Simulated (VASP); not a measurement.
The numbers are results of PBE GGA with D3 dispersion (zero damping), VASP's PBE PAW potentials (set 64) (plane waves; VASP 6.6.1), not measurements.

VASP input:

**INCAR**
```
IVDW = 11
ISMEAR = 0   # Gaussian
SYSTEM = Cu
ENCUT = 520
LREAL = .FALSE.
LASPH = .TRUE.   # aspherical one-centre terms
ALGO = Normal   # blocked Davidson
SIGMA = 0.05
NELM = 100   # most electronic steps
EDIFF = 1E-7   # SCF stop (eV)
ICHARG = 11   # fixed density
GGA = PE   # PBE
LWAVE = .FALSE.
PREC = Accurate
LMAXMIX = 4   # l cut-off of mixed one-centre charges
LCHARG = .FALSE.
LORBIT = 11   # lm-projected
```

**KPOINTS**
```
k-points along high-symmetry lines
15
Line-mode
Reciprocal
  0.000000   0.000000   0.000000 ! GAMMA
  0.500000   0.000000   0.500000 ! X

  0.500000   0.000000   0.500000 ! X
  0.625000   0.250000   0.625000 ! U

  0.375000   0.375000   0.750000 ! K
  0.000000   0.000000   0.000000 ! GAMMA

  0.000000   0.000000   0.000000 ! GAMMA
  0.500000   0.500000   0.500000 ! L

  0.500000   0.500000   0.500000 ! L
  0.500000   0.250000   0.750000 ! W

  0.500000   0.250000   0.750000 ! W
  0.500000   0.000000   0.500000 ! X
```

**POSCAR**
```
Cu
1
    0.0000000000     1.7841615351     1.7841615351
    1.7841615351     0.0000000000     1.7841615351
    1.7841615351     1.7841615351     0.0000000000
Cu
1
Direct
  0.0000000000   0.0000000000   0.0000000000
```

POTCAR, in this order: Cu (PBE.64 set). Program: vasp_std. Read from the step before: CHGCAR.

Output of the run:

**OUTCAR**
```
 ion  position               nearest neighbor table
   1  0.000  0.000  0.000-
  LATTYP: Found a face centered cubic cell.
 ALAT       =     3.5683230702
 Subroutine PRICEL returns:
 Original cell was already a primitive cell.
 Subroutine GETGRP returns: Found 48 space group operations
The static configuration has the point symmetry O_h .
The dynamic configuration has the point symmetry O_h .
 Subroutine INISYM returns: Found 48 space group operations
   k-points           NKPTS =     90   k-points in BZ     NKDIM =     90   number of bands    NBANDS=      9
   number of dos      NEDOS =    301   number of ions     NIONS =      1
   total plane-waves  NPLWV =   8000
   dimension x,y,z NGX =    20 NGY =   20 NGZ =   20
   dimension x,y,z NGXF=    40 NGYF=   40 NGZF=   40
   ions per type =               1
   PREC   = accura    normal or accurate (medium, high low for compatibility)
   ISTART =      0    job   : 0-new  1-cont  2-samecut
   ICHARG =     11    charge: 1-file 2-atom 10-const
   ISPIN  =      1    spin polarized calculation?
   LNONCOLLINEAR =      F non collinear calculations
   LSORBIT =      F    spin-orbit coupling
   INIWAV =      1    electr: 0-lowe 1-rand  2-diag
   ENCUT  =  520.0 eV  38.22 Ry    6.18 a.u.   4.69  4.69  4.69*2*pi/ulx,y,z
   NELM   =    100;   NELMIN=  2; NELMDL= -5     # of ELM steps
   EDIFF  = 0.1E-06   stopping-criterion for ELM
   LREAL  =      F    real-space projection
   NLSPLINE    = F    spline interpolate recip. space projectors
   LMAXMIX     =    4 max onsite mixed and CHGCAR
   VOSKOWN=      0    Vosko Wilk Nusair interpolation
   EDIFFG = 0.1E-05   stopping-criterion for IOM
   NSW    =      0    number of steps for IOM
   NBLOCK =      1;   KBLOCK =      1    inner block; outer block
   IBRION =     -1    ionic relax: 0-MD 1-quasi-New 2-CG
   NFREE  =      0    steps in history (QN), initial steepest desc. (CG)
   ISIF   =      2    stress and relaxation
   ISYM   =      2    0-nonsym 1-usesym 2-fastsym
   TEIN   =    0.0    initial temperature
   TEBEG  =    0.0;   TEEND  =   0.0 temperature during run
   SMASS  =  -3.00    Nose mass-parameter (am)
...
```

File OSZICAR:
```
       N       E                     dE             d eps       ncg     rms          rms(c)
DAV:   1     0.377636224145E+02    0.37764E+02   -0.59371E+03  1654   0.212E+03
DAV:   2    -0.378198878975E+01   -0.41546E+02   -0.39470E+02  1639   0.203E+02
DAV:   3    -0.420655487778E+01   -0.42457E+00   -0.42406E+00  2028   0.286E+01
DAV:   4    -0.420934382699E+01   -0.27889E-02   -0.27887E-02  2121   0.198E+00
DAV:   5    -0.420937943895E+01   -0.35612E-04   -0.35612E-04  1932   0.164E-01
DAV:   6    -0.420938023878E+01   -0.79983E-06   -0.79929E-06  2068   0.236E-02
DAV:   7    -0.420938025721E+01   -0.18430E-07   -0.18778E-07  1776   0.289E-03
   1 F= -.47351901E+01 E0= -.47350655E+01  d E =-.249237E-03
```

OUTCAR:
```
 val. band max:        9.0617801599   @ k =   0.5000   0.4107   0.5893

 cond. band min:       9.1578189462   @ k =   0.4643   0.0000   0.4643



 k-point     1 :       0.0000    0.0000    0.0000
  band No.  band energies     occupation
      1      -1.5736      2.00000
      2       4.9280      2.00000
      3       4.9280      2.00000
      4       4.9280      2.00000
      5       5.8013      2.00000
      6       5.8013      2.00000
      7      30.9844      0.00000
      8      33.9345      0.00000
      9      33.9345      0.00000

 k-point     2 :       0.0357    0.0000    0.0357
  band No.  band energies     occupation
      1      -1.5097      2.00000
      2       4.9083      2.00000
      3       4.9435      2.00000
      4       4.9435      2.00000
      5       5.7834      2.00000
      6       5.8084      2.00000
      7      30.7715      0.00000
      8      33.2201      0.00000
      9      33.2241      0.00000

 k-point     3 :       0.0714    0.0000    0.0714
  band No.  band energies     occupation
      1      -1.3191      2.00000
      2       4.8502      2.00000
      3       4.9900      2.00000
      4       4.9900      2.00000
      5       5.7312      2.00000
      6       5.8295      2.00000
      7      30.2543      0.00000
      8      31.9338      0.00000
      9      31.9358      0.00000

 k-point     4 :       0.1071    0.0000    0.1071
  band No.  band energies     occupation
      1      -1.0052      2.00000
      2       4.7574      2.00000
      3       5.0664      2.00000
      4       5.0664      2.00000
      5       5.6495      2.00000
      6       5.8635      2.00000
      7      29.6226      0.00000
      8      30.5732      0.00000
      9      30.5732      0.00000

 k-point     5 :       0.1429    0.0000    0.1429
  band No.  band energies     occupation
      1      -0.5743      2.00000
      2       4.6350      2.00000
      3       5.1714      2.00000
      4       5.1714      2.00000
...
```

The density is held fixed in this step, so its total energy and stress have no physical meaning. Copper is a metal: the printed valence band maximum and conduction band minimum are only the highest level filled and the lowest left empty when the electrons are spread over the k-points of this path, and the space between them is no band gap. The path doesn't sample the Brillouin zone evenly, so these occupations don't give the true Fermi level, which has to come from the self-consistent run on a regular mesh.

The crystal is elemental Cu in the fcc structure. It was relaxed first.
